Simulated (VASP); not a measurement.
Method: r2SCAN meta-GGA, VASP's PBE PAW potentials (set 64) (plane waves; VASP).

Gaps are without spin-orbit coupling.

Question: Order these relaxed crystals by band gap, smallest first: PbI2, P-3m1 (164); NaBr, Fm-3m (225); CsCl, Pm-3m (221); GeO2, P4_2/mnm (136).

Answer: GeO2, P4_2/mnm (136) (2.40 eV), PbI2, P-3m1 (164) (2.73 eV), NaBr, Fm-3m (225) (5.03 eV), CsCl, Pm-3m (221) (5.91 eV)
